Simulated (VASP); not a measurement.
Method: r2SCAN meta-GGA, VASP's PBE PAW potentials (set 64) (plane waves; VASP).

VASP ran on this input.

### KPOINTS
```
K-points
0
G
  10 10 10
0 0 0
```

INCAR:
```
SYSTEM = NaF
PREC = Accurate
ENCUT = 600
EDIFF = 1E-7
NELM = 100
ALGO = Normal
LREAL = .FALSE.
LASPH = .TRUE.
ISMEAR = 0
SIGMA = 0.05
METAGGA = R2SCAN
LMIXTAU = .TRUE.
LWAVE = .FALSE.
LCHARG = .FALSE.
ISIF = 2
```

POSCAR:
```
NaF
1
    0.0000000000     2.2859400601     2.2859400601
    2.2859400601     0.0000000000     2.2859400601
    2.2859400601     2.2859400601     0.0000000000
Na F
1 1
Direct
  0.0109364197  -0.0109364197   0.0109364197
  0.5000000000   0.5000000000   0.5000000000
```

POTCAR, in this order: Na_pv F (PBE.64 set). Program: vasp_std.

Problem. Predict the energy per atom (σ→0), largest force, band gap (on the k-mesh).

Solution. 
| Item | Value |
|---|---|
| energy per atom (σ→0) | -6.301 eV/atom |
| band gap (on the k-mesh) | 7.41 eV |
| largest force | 0.00548 Ry/bohr |

OSZICAR:
```
...
DAV:  17    -0.126028885105E+02    0.61044E-06   -0.17947E-06  2610   0.213E-02    0.129E-03
DAV:  18    -0.126028852798E+02    0.32307E-05   -0.14374E-07  2379   0.645E-03    0.114E-03
DAV:  19    -0.126028849719E+02    0.30796E-06   -0.75216E-07  2292   0.142E-02    0.605E-04
DAV:  20    -0.126028847902E+02    0.18171E-06   -0.31282E-08  1518   0.250E-03    0.404E-04
DAV:  21    -0.126028850292E+02   -0.23907E-06   -0.32678E-09  1221   0.826E-04    0.231E-04
DAV:  22    -0.126028851546E+02   -0.12533E-06   -0.17319E-09  1197   0.520E-04    0.847E-05
DAV:  23    -0.126028852079E+02   -0.53344E-07   -0.27933E-10  1188   0.249E-04
   1 F= -.12602885E+02 E0= -.12602885E+02  d E =-.488335E-12
```

The compound is NaF in the rock salt structure. This cell was strained or had an atom moved on purpose.
